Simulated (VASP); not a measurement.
**VASP 6.6.1 run: ScAlN2**

INCAR

```
ISIF = 2
SIGMA = 0.02
ALGO = Damped
GGA = PE
NSW = 0
TIME = 8
NBANDS = 20
LASPH = .TRUE.
LWAVE = .FALSE.
LREAL = .FALSE.
EDIFF = 1E-7
IBRION = -1
PREC = Accurate
LCHARG = .FALSE.
NELM = 84
ENCUT = 520
ISMEAR = -1
```

KPOINTS

```
KPOINTS created by Atomic Simulation Environment
0
Gamma
12 12 6
0 0 0
```

POSCAR

```
Al Sc N
 1.0000000000000000
     3.3342578767054487   -0.0000000000288675    0.0000000000000000
    -1.6671289383277244    2.8875520240097154    0.0000000000000000
     0.0000000000000000    0.0000000000000000    5.1852430467000001
 Al  Sc  N
   1   1   2
Cartesian
  0.0000000000166665  1.9250346826635210 -0.0033719471298004
  1.6671289383610577  0.9625173413173268  2.5177234774288193
  0.0000000000166665  1.9250346826635210  1.8772706283074652
  1.6671289383610577  0.9625173413173268  4.6825531731185182
```

The recommended PBE PAW datasets give the neutral cell 24 valence electrons.

Command

```
mpirun -np 1 vasp_std
```

Task: Predict the outcome of this run.

Result: It didn't converge.

OSZICAR

```
N       E                     dE             d eps       ncg     rms           ort
DAV:   1     0.416153922892E+03    0.41615E+03   -0.10801E+04  2000   0.134E+03
DAV:   2     0.616385044796E+02   -0.35452E+03   -0.34311E+03  2000   0.454E+02
DAV:   3    -0.219623194040E+02   -0.83601E+02   -0.79584E+02  2000   0.208E+02
DAV:   4    -0.365567975632E+02   -0.14594E+02   -0.14189E+02  2000   0.927E+01
DAV:   5    -0.392440413613E+02   -0.26872E+01   -0.26459E+01  2000   0.361E+01
SDA:   6    -0.181402553356E+02    0.21104E+02   -0.57682E+03  2000   0.721E+02   0.000E+00
DMP:   7     0.134509875066E+04    0.13632E+04   -0.37455E+05  2000   0.470E+04   0.495E+02
DMP:   8     0.897687919051E+03   -0.44741E+03   -0.25522E+05  2000   0.319E+04   0.135E+02
DMP:   9     0.828448346798E+03   -0.69240E+02   -0.79760E+04  2000   0.987E+03  -0.292E+02
DMP:  10     0.116819117681E+04    0.33974E+03   -0.20072E+05  2000   0.248E+04  -0.821E+02
...
DMP:  76     0.795041424135E+03    0.11293E+03   -0.21564E+04  2000   0.246E+03  -0.717E+02
DMP:  77     0.737567649289E+03   -0.57474E+02   -0.19352E+04  2000   0.228E+03  -0.430E+02
DMP:  78     0.845355330709E+03    0.10779E+03   -0.21583E+04  2000   0.246E+03  -0.702E+02
DMP:  79     0.779522128289E+03   -0.65833E+02   -0.19656E+04  2000   0.232E+03  -0.413E+02
DMP:  80     0.917913013513E+03    0.13839E+03   -0.21237E+04  2000   0.243E+03  -0.686E+02
DMP:  81     0.807531260002E+03   -0.11038E+03   -0.19576E+04  2000   0.231E+03  -0.411E+02
DMP:  82     0.983484089650E+03    0.17595E+03   -0.20510E+04  2000   0.234E+03  -0.674E+02
DMP:  83     0.831932667135E+03   -0.15155E+03   -0.19170E+04  2000   0.225E+03  -0.441E+02
DMP:  84     0.102085712250E+04    0.18892E+03   -0.19179E+04  2000   0.218E+03  -0.655E+02
   1 F= 0.10208571E+04 E0= 0.10208571E+04  d E =0.000000E+00
```

Standard output (part)

```
POSCAR found type information on POSCAR AlScN
 POSCAR found :  3 types and       4 ions
 LDA part: xc-table for (Slater+PW92), standard interpolation
 POSCAR, INCAR and KPOINTS ok, starting setup
 WAVECAR not read
 entering main loop
 final diagonalization occupied
|     The electronic self-consistency was not achieved in the given           |
|     number of steps (NELM). The forces and other quantities evaluated       |
|     might not be reliable so examine the results carefully. If you find     |
|     spurious results, we suggest increasing NELM, if you were close to      |
|     convergence or switching to a different ALGO or adjusting the           |
|     density mixing parameters otherwise.                                    |
```

The fault: damping step far too long.

The VASP run behind this (4 atoms in its input) lasted 2.4 min of wall time on one MPI rank of Intel Xeon 6975P-C. The host was shared, so the time is rough.
